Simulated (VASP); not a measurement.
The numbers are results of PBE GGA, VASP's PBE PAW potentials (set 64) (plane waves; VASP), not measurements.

VASP ran on this input.

INCAR:
```
# general
SYSTEM  = Cd(HO)2
PREC    = Accurate
ENCUT   = 520
LREAL   = .False.
LASPH   = .True.

# electronic loop
EDIFF   = 1E-6
NELM    = 100
ALGO    = Normal
LMAXMIX = 4

# smearing
ISMEAR  = 0
SIGMA   = 0.05

# functional
GGA     = PE

# ions
ISIF    = 2

# output
LWAVE   = .False.
LCHARG  = .False.
```

### POSCAR
```
Cd(HO)2
1
    3.5155300000     0.0000000000     0.0000000000
   -1.7577650000     3.0445380000     0.0000000000
    0.0000000000     0.0000000000     4.6429800000
Cd H O
1 2 2
Direct
  0.0000000000   0.0000000000   0.0000000000
  0.6666670000   0.3333330000   0.5509600000
  0.3333330000   0.6666670000   0.4490400000
  0.6666670000   0.3333330000   0.7593700000
  0.3333330000   0.6666670000   0.2406300000
```

### KPOINTS
```
Automatic mesh
0
Gamma
 6 6 4
0 0 0
```

POTCAR, in this order: Cd H O (PBE.64 set). Program: vasp_std.

What does the run give for the energy per atom (σ→0), pressure, largest force?

```json
{
 "energy per atom (σ→0)": "-4.512 eV/atom",
 "pressure": "4.26 GPa",
 "largest_force": "0.01433 Ry/bohr"
}
```

File OSZICAR:
```
...
DAV:   9    -0.225576875349E+02    0.12268E-01   -0.72413E-02   887   0.238E+00    0.177E-01
DAV:  10    -0.225581661338E+02   -0.47860E-03   -0.77526E-03   985   0.111E+00    0.126E-01
DAV:  11    -0.225582435882E+02   -0.77454E-04   -0.55829E-04   901   0.345E-01    0.562E-02
DAV:  12    -0.225582800549E+02   -0.36467E-04   -0.16836E-04   854   0.107E-01    0.240E-02
DAV:  13    -0.225582896363E+02   -0.95814E-05   -0.16927E-05   943   0.362E-02    0.107E-02
DAV:  14    -0.225582906622E+02   -0.10259E-05   -0.61467E-06   795   0.297E-02    0.160E-03
DAV:  15    -0.225582908252E+02   -0.16298E-06   -0.58012E-07   621   0.993E-03
   1 F= -.22558291E+02 E0= -.22558291E+02  d E =-.237789E-12
```

The structure comes from a computed database's CdH2O2 entry (P-3m1); how it stands against other phases isn't given here. The cell was not relaxed at this level.
